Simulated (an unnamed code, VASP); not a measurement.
# GaAs: VASP beside the unnamed code, part 2 of 2

One calculation is typed for both programs; each brings its own data sets. How far apart do they land? The cell is generated by rule, not measured, and may not be a known phase. Of the first pair: The structure shown is the start of the unnamed-code relaxation below; VASP solves that cell, so the two are compared at the walk's first step.

VASP 6.6.1 and the unnamed code.

So far: Starting point; the unnamed code: relaxation, r2SCAN; VASP: single point, r2SCAN, start cell, pair 1.

## Step 3: VASP: single point, r2SCAN, start cell, pair 1 (continued)

Level of this step: r2SCAN; plane waves and PAW (Ga_d, As); invented cell (VASP).

Numbers of over 12 decimals in the logs are rounded to 6 here.

OUTCAR, selected parts (step 3):

```text
ion  position               nearest neighbor table
   1  0.000  0.000  0.000-   4 2.46   6 2.53   6 2.53   6 2.53
   2  0.333  0.667  0.333-   5 2.46   4 2.53   4 2.53   4 2.53
   3  0.667  0.333  0.667-   6 2.46   5 2.53   5 2.53   5 2.53
   4  0.000  0.000  0.250-   1 2.46   2 2.53   2 2.53   2 2.53
   5  0.333  0.667  0.583-   2 2.46   3 2.53   3 2.53   3 2.53
   6  0.667  0.333  0.917-   3 2.46   1 2.53   1 2.53   1 2.53

  LATTYP: Found a hexagonal cell.
 ALAT       =     4.1400000000
 C/A-ratio  =     2.3749214976

 Subroutine GETGRP returns: Found  6 space group operations
 (whereof  6 operations were pure point group operations)

The static configuration has the point symmetry C_3v.

 Found     24 irreducible k-points:

   k-points           NKPTS =     24   k-points in BZ     NKDIM =     24   number of bands    NBANDS=     33

   dimension x,y,z NGX =    28 NGY =   28 NGZ =   70
   dimension x,y,z NGXF=    56 NGYF=   56 NGZF=  140

   ENCUT  =  440.0 eV  32.34 Ry    5.69 a.u.   7.08  7.08 16.82*2*pi/ulx,y,z

   NELECT =      54.0000    total number of electrons

 k-points in reciprocal lattice and weights: Automatic mesh
   0.00000000  0.00000000  0.00000000       0.007
   0.16666667  0.00000000  0.00000000       0.042
   0.33333333  0.00000000  0.00000000       0.042
   0.50000000  0.00000000  0.00000000       0.021
   0.16666667  0.16666667  0.00000000       0.042
   0.33333333  0.16666667  0.00000000       0.083
   0.33333333  0.33333333  0.00000000       0.014
   0.00000000  0.00000000  0.25000000       0.014
   0.16666667  0.00000000  0.25000000       0.042
[...]
0.33333333  0.16666667  0.50000000       0.083
   0.33333333  0.33333333  0.50000000       0.014

 average (electrostatic) potential at core
       1 -71.8561       2 -71.8563       3 -71.8561       4 -55.5314       5 -55.5314
       6 -55.5314

 E-fermi :   3.2272

 k-point     1 :       0.0000    0.0000    0.0000
  band No.  band energies     occupation
    ...
     23       2.0316      2.00000
     24       2.0316      2.00000
     25       2.9899      2.00000
     26       2.9899      2.00000
     27       3.0289      2.00000
     28       3.4256      0.00000
     29       4.1610      0.00000
     30       4.1613      0.00000
     31       6.8923      0.00000
     32       6.8923      0.00000
    ...

 k-point     2 :       0.1667    0.0000    0.0000
  band No.  band energies     occupation
    ...
     23       0.9956      2.00000
     24       1.3542      2.00000
     25       2.0323      2.00000
     26       2.5002      2.00000
     27       2.6113      2.00000
     28       5.0260      0.00000
     29       5.4336      0.00000
     30       5.4792      0.00000
     31       7.1545      0.00000
     32       7.2908      0.00000
    ...

 k-point     3 :       0.3333    0.0000    0.0000
  band No.  band energies     occupation
    ...
     23       0.4486      2.00000
     24       0.6665      2.00000
     25       1.5957      2.00000
     26       1.6306      2.00000
     27       1.7953      2.00000
     28       5.0388      0.00000
     29       5.4057      0.00000
     30       5.7256      0.00000
     31       6.0676      0.00000
     32       7.6426      0.00000
    ...

  Total       -4.9127255     -4.9127251     -1.3794312     -0.0000000     -0.0000000     -0.0000000
  in kB      -53.9327037    -53.9326985    -15.1436207     -0.0000000     -0.0000000     -0.0000000
  external PRESSURE =     -41.0030076 kB  Pullay stress =       0.0000000 kB

  energy-cutoff  :      440.00
  volume of cell :      145.94
      direct lattice vectors                 reciprocal lattice vectors
     4.140000000  0.000000000  0.000000000     0.241545894  0.139456593  0.000000000
    -2.070000000  3.585345000  0.000000000     0.000000000  0.278913187  0.000000000
     0.000000000  0.000000000  9.832175000     0.000000000  0.000000000  0.101706896

 POSITION                                       TOTAL-FORCE (eV/Angst)
 -----------------------------------------------------------------------------------
      0.00000      0.00000      0.00000         0.000000     -0.000000     -0.199007
     -0.00000      2.39023      3.27739         0.000000      0.000000     -0.199007
      2.07000      1.19511      6.55478         0.000000     -0.000000     -0.199007
      0.00000      0.00000      2.45804        -0.000000     -0.000000      0.199007
     -0.00000      2.39023      5.73544        -0.000000     -0.000000      0.199007
      2.07000      1.19511      9.01283        -0.000000     -0.000000      0.199007
 -----------------------------------------------------------------------------------
    total drift:                                0.000006      0.000007      0.021898

  FREE ENERGIE OF THE ION-ELECTRON SYSTEM (eV)
  ---------------------------------------------------
  free  energy   TOTEN  =       -80.9734844387 eV

  energy  without entropy=      -80.9734844387  energy(sigma->0) =      -80.97348444

 total charge
# of ion       s       p       d       tot
------------------------------------------
    1        0.847   0.726   9.986  11.559
    2        0.847   0.726   9.986  11.559
    3        0.847   0.726   9.986  11.559
    4        1.209   1.587   0.027   2.824
    5        1.209   1.587   0.027   2.824
    6        1.209   1.587   0.027   2.824
--------------------------------------------------
tot          6.169   6.939  30.041  43.149

[... 3 further parts left out ...]
```

The run ends at a pressure of -4.10 GPa, with forces up to 0.20 eV/Å.

## Step 4: Comparison

Known differences besides the potentials themselves: VASP keeps PBE cores, the unnamed code makes them for the functional; fixed occupations in the unnamed code, narrow Gaussian smearing in VASP; the data sets hold 84 valence electrons in the unnamed code (on its default PAW (the set named soft_2) files) and 54 in VASP; the cutoff is 500 eV in the unnamed code and 440 eV in VASP. Total energies have different zeros and are not compared.

Forces (eV/Å; atoms numbered as in POSCAR):

| atom | unnamed code x, y, z | VASP x, y, z |
| --- | --- | --- |
| Ga1 | 0.000, 0.000, -0.200 | 0.000, 0.000, -0.199 |
| Ga2 | 0.000, 0.000, -0.200 | 0.000, 0.000, -0.199 |
| Ga3 | 0.000, 0.000, -0.200 | 0.000, 0.000, -0.199 |
| As4 | 0.000, 0.000, 0.200 | 0.000, 0.000, 0.199 |
| As5 | 0.000, 0.000, 0.200 | 0.000, 0.000, 0.199 |
| As6 | 0.000, 0.000, 0.200 | 0.000, 0.000, 0.199 |

The forces differ by 0.3 meV/Å r.m.s., which is 0.3 % of the r.m.s. force of 0.115 eV/Å (both taken over all components).

## Step 5: unnamed code: relaxation, r2SCAN

This run makes the geometry at which the two programs are then compared. The cell compared in this pair holds 143.63 Å³, against 145.94 Å³ for the pair before.

The structure compared here is the end of the unnamed-code relaxation.

This is the run of step 2 again, met here at its other cell.

## Step 6: VASP: single point, r2SCAN, cell relaxed in part, pair 2

The same cell, functional and mesh now go to VASP, with its own data sets.

Input file INCAR:

```
SYSTEM = GaAs
PREC = Accurate
ENCUT = 550
EDIFF = 1E-06
NELM = 120
ISMEAR = 0
SIGMA = 0.01
LREAL = .FALSE.
ALGO = Normal
METAGGA = R2SCAN
LASPH = .TRUE.
NBANDS = 33
LORBIT = 11
LWAVE = .FALSE.
LCHARG = .FALSE.
ISIF = 2
GGA_COMPAT = .FALSE.
EFERMI = MIDGAP
LMIXTAU = .TRUE.
KPAR = 2
```

Input file POSCAR:

```
GaAs
1.0
    4.1400000000      0.0000000000      0.0000000000
   -2.0700000000      3.5853451717      0.0000000000
    0.0000000000      0.0000000000      9.6764786734
Ga As
3 3
Direct
    0.0000000000      0.0000000000      0.9980809631
    0.3333333333      0.6666666667      0.3314142964
    0.6666666667      0.3333333333      0.6647476297
    0.0000000000      0.0000000000      0.2519190369
    0.3333333333      0.6666666667      0.5852523703
    0.6666666667      0.3333333333      0.9185857036
```

Input file KPOINTS:

```
Automatic mesh
0
Gamma
6 6 4
0 0 0
```

PAW data sets: Ga_d and As (PBE family, release 64).

Command:

```
> mpirun -np 2 vasp_std
```

The log of the run:

```text
[banner, memory and clock lines left out]
running    2 mpi-ranks, on    1 nodes
[...]
[... a notice as in an earlier step ...]

 LDA part: xc-table for (None), standard interpolation
 POSCAR, INCAR and KPOINTS ok, starting setup
[...]
entering main loop
       N       E                     dE             d eps       ncg     rms          rms(c)
DAV:   1     0.366070647513E+03    0.36607E+03   -0.26984E+04  1656   0.241E+03
DAV:   2    -0.250698432104E+02   -0.39114E+03   -0.38223E+03  1664   0.558E+02
DAV:   3    -0.846621911517E+02   -0.59592E+02   -0.58645E+02  1912   0.161E+02
DAV:   4    -0.872532421103E+02   -0.25911E+01   -0.25818E+01  1920   0.352E+01
[...]
DAV:  20    -0.809986953419E+02   -0.20292E-04   -0.23149E-05  1647   0.295E-02    0.392E-03
DAV:  21    -0.809987163776E+02   -0.21036E-04   -0.14620E-05  1439   0.230E-02    0.357E-03
DAV:  22    -0.809987166904E+02   -0.31274E-06   -0.11498E-06  1297   0.824E-03
   1 F= -.80998717E+02 E0= -.80998717E+02  d E =-.724412-168
```

Parts of OUTCAR (step 6):

```text
  Total       -4.2886332     -4.2886332      0.0834998      0.0000000      0.0000000      0.0000000
  in kB      -47.8388611    -47.8388611      0.9314244      0.0000000      0.0000000      0.0000000
  external PRESSURE =     -31.5820993 kB  Pullay stress =       0.0000000 kB

 POSITION                                       TOTAL-FORCE (eV/Angst)
 -----------------------------------------------------------------------------------
      0.00000      0.00000      9.65791        -0.000000     -0.000000     -0.004110
     -0.00000      2.39023      3.20692        -0.000000     -0.000000     -0.004110
      2.07000      1.19512      6.43242        -0.000000      0.000000     -0.004110
      0.00000      0.00000      2.43769         0.000000     -0.000000      0.004110
     -0.00000      2.39023      5.66318         0.000000     -0.000000      0.004110
      2.07000      1.19512      8.88867         0.000000     -0.000000      0.004110
 -----------------------------------------------------------------------------------
    total drift:                                0.000003     -0.000000     -0.004006

  FREE ENERGIE OF THE ION-ELECTRON SYSTEM (eV)
  ---------------------------------------------------
  free  energy   TOTEN  =       -80.9987166904 eV

  energy  without entropy=      -80.9987166904  energy(sigma->0) =      -80.99871669

[... 1 part as in an earlier step ...]

[... 2 further parts left out ...]
[key lines of the parts left out:]
E-fermi :   3.4834
```

The run ends at a pressure of -3.16 GPa, with forces up to 0.0041 eV/Å.

## Step 7: Comparison

What differs besides the data sets and the points named for the pairs above, as far as they apply: the data sets hold 84 valence electrons in the unnamed code (on its default PAW (the set named soft_2) files) and 54 in VASP; the cutoff is 500 eV in the unnamed code and 550 eV in VASP; the unnamed code's pressure holds a Pulay correction, VASP's none. Total energies have different zeros and are not compared.

The two programs side by side:

| quantity | unnamed code | VASP | difference |
| --- | --- | --- | --- |
| pressure (GPa) | -3.21 | -3.16 | -0.05 |
| gap on the k mesh (eV) | 0.405 | 0.389 | +0.016 |

The largest component of a force difference here is 3 meV/Å. A gap on the mesh is an upper bound, since the band edges may lie between its points.

## Step 8: Summary of results

```yaml
r_m_s_force_difference_single_point_r2scan_start_cell_pair_1: 0.29 meV/Å
difference_in_gap_on_the_k_mesh_single_point_r2scan_cell_relaxed_in_part_pair_2: 0.016 eV
```

What this shows: The difference in gap on the k mesh is 0.016 eV (single point, r2SCAN, cell relaxed in part, pair 2), within the 0.08 eV picked in this series as the mark of a large difference. The data sets hold unlike numbers of valence electrons (84 in the unnamed code and 54 in VASP), so part of the differences may come from the potentials. How closely two codes agree says nothing of how well the functional describes the real material.

[Lines on the potential files, build, host, timing and source positions are cut from VASP's logs without a mark.]

[Logs are printed without paths, hosts, clocks, repeated set-up lines and the standing remarks that a program may print on its own settings, such as how far it seeks lower states.]

[Hosts, paths, dates, database ids (printed as entryN), source tags and the programs' standing remarks are cut or masked in the printed files.]

[VASP runs that did not converge can be left out without a line of their own.]
